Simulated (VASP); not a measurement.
Here is the system:

```xyz
2
Lattice="2.6645 0.0000 0.0000 0.0000 2.6645 0.0000 0.0000 0.0000 3.7065" Properties=species:S:1:pos:R:3 pbc="T T T"
Fe     0.0000     0.0000     0.0000
Pd     1.3323     1.3323     1.8532
```

The numbers are results of PBEsol GGA with spin-orbit coupling, VASP's PBE PAW potentials (set 64) (plane waves; VASP), not measurements. Numerical set-up: 400 eV cut-off, 12×12×9 Γ-centred mesh, Gaussian smearing of 0.050 eV, potentials Fe Pd. Starting moments (MAGMOM): 0 0 2.9 0 0 0.3.

Problem. Estimate the energy per atom (σ→0), band gap (over mesh and band path) with the smallest direct gap where there is one.

Solution. 
The band gap (over mesh and band path) is none (metal, semimetal or under 0.01 eV) and the energy per atom (σ→0) comes out as -7.496 eV/atom.

Only differences to runs with the same potentials and settings are physical.

The compound is FePd in the L1_0 structure. It was relaxed first.
